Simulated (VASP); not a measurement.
# LiLaO2 (CuAu-ordered zincblende type (invented)) (P-4m2) in VASP: further runs, part 2 of 2

VASP 6.6.1. The steps go on from the part before.

## Step 3: Relaxation of the atoms, PBE (strain hydro of -0.005)

INCAR reads:

```
SYSTEM = LiLaO2
PREC     = Accurate       ! precision mode
ENCUT    = 520            ! plane-wave cutoff, eV
EDIFF    = 1E-6           ! SCF threshold, eV
ISMEAR   = 0              ! smearing method
SIGMA    = 0.01           ! smearing width, eV
LREAL    = .FALSE.        ! projectors in reciprocal space
LASPH    = .TRUE.         ! aspherical terms in the spheres
NELM     = 60             ! most SCF steps
ALGO     = Normal         ! electronic algorithm
ISIF     = 2              ! what is computed and relaxed
LWAVE    = .FALSE.        ! write WAVECAR
LCHARG   = .FALSE.        ! write CHGCAR
GGA      = PE             ! functional
IBRION   = 2              ! ionic algorithm
NSW      = 50             ! ionic steps
EDIFFG   = -0.002         ! ionic threshold
```

KPOINTS reads:

```
regular mesh
0
G
  6 6 6
  0 0 0
```

POSCAR reads:

```
LiLaO2
1.0
    3.9644569357      0.0000000000      0.0000000000
    0.0000000000      3.9644569357      0.0000000000
    0.0000000000      0.0000000000      3.5012208217
Li La O
1 1 2
Direct
    0.0000000000      0.0000000000      0.0000000000
    0.5000000000      0.5000000000      0.5000000000
    0.0000000000      0.5000000000      0.1470128265
    0.5000000000      0.0000000000      0.8529871735
```

Potentials or basis: VASP PAW PBE potentials, release 64 (Li_sv, La, O).

Command:

```console
cat potpaw_PBE.64/Li_sv/POTCAR potpaw_PBE.64/La/POTCAR potpaw_PBE.64/O/POTCAR > POTCAR
mpirun -np 1 vasp_std > vasp.out
```

OUTCAR:

```text
SYSTEM = LiLaO2
   PREC = Accurate
   ENCUT = 520
   EDIFF = 1E-6
   ISMEAR = 0
   LREAL = .FALSE.
   LASPH = .TRUE.
   NELM = 60
   ISIF = 2
   GGA = PE
   IBRION = 2
   NSW = 50
   EDIFFG = -0.002

 ion  position               nearest neighbor table
   1  0.000  0.000  0.000-   3 2.05   4 2.05   3 2.05   4 2.05
   2  0.500  0.500  0.500-   3 2.34   4 2.34   4 2.34   3 2.34
   3  0.000  0.500  0.147-   1 2.05   1 2.05   2 2.34   2 2.34
   4  0.500  0.000  0.853-   1 2.05   1 2.05   2 2.34   2 2.34

  LATTYP: Found a simple tetragonal cell.
 ALAT       =     3.9644569357
 C/A-ratio  =     0.8831526937

  Lattice vectors:

 A1 = (   3.9644569357,   0.0000000000,   0.0000000000)
 A2 = (   0.0000000000,   3.9644569357,   0.0000000000)
 A3 = (   0.0000000000,   0.0000000000,   3.5012208217)

Analysis of symmetry for initial positions (statically):
=====================================================================
 Subroutine PRICEL returns:
 Original cell was already a primitive cell.

 Routine SETGRP: Setting up the symmetry group for a
 simple tetragonal supercell.

 Subroutine GETGRP returns: Found  8 space group operations
 (whereof  8 operations were pure point group operations)
 out of a pool of 16 trial point group operations.

The static configuration has the point symmetry D_2d.

Analysis of symmetry for dynamics (positions and initial velocities):
=====================================================================
 Subroutine PRICEL returns:
 Original cell was already a primitive cell.

 Routine SETGRP: Setting up the symmetry group for a
 simple tetragonal supercell.

 Subroutine GETGRP returns: Found  8 space group operations
 (whereof  8 operations were pure point group operations)
 out of a pool of 16 trial point group operations.

The dynamic configuration has the point symmetry D_2d.

 Subroutine INISYM returns: Found  8 space group operations
 (whereof  8 operations are pure point group operations),
[... 124 lines left out ...]
   LORBIT       =      0    0 simple, 1 ext, 2 COOP (PROOUT), +10 PAW based schemes
   GGA     = PE    functional components
   LHFCALC =     F    Hartree Fock is set to
   AEXX    =    0.0000 exact exchange contribution
   IVDW    =     0    specifies the selected vdW correction
   LEPSILON=     F    determine dielectric tensor
   LRPA    =     F    only Hartree local field effects (RPA)
 conjugate gradient relaxation of ions
 non-spin polarized calculation
 Gauss-broadening in eV      SIGMA  =   0.01
  energy-cutoff  :      520.00
  volume of cell :       55.03
 maximum number of plane-waves:      1521
 NGX is ok and might be reduce to    30
   NGX = 15   NGY = 15   NGZ = 13

--------------------------------------- Ionic step        1  -------------------------------------------

 number of electron      25.9999985 magnetization

 Free energy of the ion-electron system (eV)
  ---------------------------------------------------
  ext. energy  EPLUGINS =         0.00000000
  ---------------------------------------------------
  free energy    TOTEN  =       -27.79817894 eV

  energy without entropy =      -27.79817894  energy(sigma->0) =      -27.79817894

------------------------ aborting loop because EDIFF is reached ----------------------------------------

  FORCE on cell =-STRESS in cart. coord.  units (eV):
  Direction    XX          YY          ZZ          XY          YZ          ZX
  --------------------------------------------------------------------------------------
  -------------------------------------------------------------------------------------
  Total        0.5487459      0.5487459      0.4174283      0.0000000      0.0000000      0.0000000
  in kB       15.9769901     15.9769901     12.1536181      0.0000000      0.0000000      0.0000000
  external PRESSURE =      14.7025328 kB  Pullay stress =       0.0000000 kB
[... 101 lines left out ...]
--------------------------------------- Ionic step        4  -------------------------------------------

 number of electron      25.9999982 magnetization

 Free energy of the ion-electron system (eV)
  ---------------------------------------------------
  ext. energy  EPLUGINS =         0.00000000
  ---------------------------------------------------
  free energy    TOTEN  =       -27.79915923 eV

  energy without entropy =      -27.79915923  energy(sigma->0) =      -27.79915923

 E-fermi :   4.6630     XC(G=0): -10.1324

 val. band max:        4.5823625975   @ k =   0.3333   0.3333   0.0000
 cond. band min:       7.8785054933   @ k =   0.0000   0.0000   0.0000
 fundamental gap:      3.2961428959
 Fermi energy:         4.6630059740

 k-point     1 :       0.0000    0.0000    0.0000
  band No.  band energies     occupation
      1     -38.4524      2.00000
      2     -25.0801      2.00000
      3     -11.1673      2.00000
      4     -10.8617      2.00000
      5      -8.8513      2.00000
      6      -8.8513      2.00000
[... 457 lines left out ...]
      4     -11.5808      2.00000
      5      -8.6026      2.00000
      6      -8.1657      2.00000
[... 9 lines left out ...]
     16       9.9131      0.00000
     17      10.1258      0.00000

 [... further k-points ...]
[... 5 lines left out ...]
  --------------------------------------------------------------------------------------
  -------------------------------------------------------------------------------------
  Total        0.4357266      0.4357266      0.1823919      0.0000000      0.0000000      0.0000000
  in kB       12.6863806     12.6863806      5.3104242      0.0000000      0.0000000      0.0000000
  external PRESSURE =      10.2277285 kB  Pullay stress =       0.0000000 kB
[... 19 lines left out ...]
  FREE ENERGIE OF THE ION-ELECTRON SYSTEM (eV)
  ---------------------------------------------------
  free  energy   TOTEN  =       -27.7991592264 eV

  energy  without entropy=      -27.7991592264  energy(sigma->0) =      -27.79915923

 reached required accuracy - stopping structural energy minimisation
```

CONTCAR:

```text
LiLaO2
   1.00000000000000
     3.9644569356999999    0.0000000000000000    0.0000000000000000
     0.0000000000000000    3.9644569356999999    0.0000000000000000
     0.0000000000000000    0.0000000000000000    3.5012208217000000
  Li              La              O
     1     1     2
Direct
     0.0000000000000000    0.0000000000000000    0.0000000000000000
     0.5000000000000000    0.5000000000000000    0.5000000000000000
     1.0000000000000000    0.5000000000000000    0.1430945946011823
     0.5000000000000000    0.0000000000000000    0.8569054053988178

  0.00000000E+00  0.00000000E+00  0.00000000E+00
  0.00000000E+00  0.00000000E+00  0.00000000E+00
  0.00000000E+00  0.00000000E+00  0.00000000E+00
  0.00000000E+00  0.00000000E+00  0.00000000E+00
```

Wall time 1.8 min (1 thread of AMD EPYC 7R43 (Zen 3), shared host); peak memory 0.17 GiB.

Results:

```yaml
Free_energy: -27.7992 eV
Energy_gained_by_relaxing: 0.2 meV/atom
Ionic_steps: 4
Band_gap_on_the_k_mesh: 3.30 eV (least direct gap 3.73 eV)
```

The path:
```
step  energy change (eV)  largest force (eV/Å)  pressure (GPa)
   1              0.0000                0.0731            1.47
   2             -0.0004                0.0530            1.36
   3             -0.0010                0.0046            1.04
   4             -0.0010                0.0000            1.02
```

Final structure:
```cif
data_structure
_symmetry_space_group_name_H-M 'P 1'
_symmetry_Int_Tables_number 1
_cell_length_a 3.9645
_cell_length_b 3.9645
_cell_length_c 3.5012
_cell_angle_alpha 90.000
_cell_angle_beta 90.000
_cell_angle_gamma 90.000
_cell_volume 55.03
loop_
_atom_site_label
_atom_site_type_symbol
_atom_site_fract_x
_atom_site_fract_y
_atom_site_fract_z
_atom_site_occupancy
Li1 Li 0.00000 0.00000 0.00000 1
La1 La 0.50000 0.50000 0.50000 1
O1 O 0.00000 0.50000 0.14309 1
O2 O 0.50000 0.00000 0.85691 1
```

Caveat: the cell differs from its parent crystal (strain hydro of -0.005); the cutoff is under 1.25 times the usual one of these potentials, so pressure, stress and relaxed cells hold a basis-set (Pulay) error; spin-orbit coupling is left out, which moves the levels of the heavy elements.
